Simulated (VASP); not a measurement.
Data:

```
CELL_PARAMETERS angstrom
      0.00000     3.15293     3.10634
      3.10634     0.00000     3.10634
      3.10634     3.15293     0.00000
ATOMIC_POSITIONS crystal
  Pb 0.00000 0.00000 0.00000
  Se 0.50000 0.50000 0.50000
```

All values below come from PBE GGA, VASP's PBE PAW potentials (set 64) (plane waves; VASP). Run with 480 eV cut-off, 8×8×8 Γ-centred mesh, Gaussian smearing of 0.050 eV, potentials Pb_d Se.

Problem. Give the stress tensor in GPa (positive for a compressed cell).

Solution. 
```
-0.08   0.00   0.00
 0.00  -1.48   0.00
 0.00   0.00  -0.08
```
The pressure is its mean diagonal, -0.55 GPa.

The compound is PbSe in the rock salt structure. This cell was strained or had an atom moved on purpose.
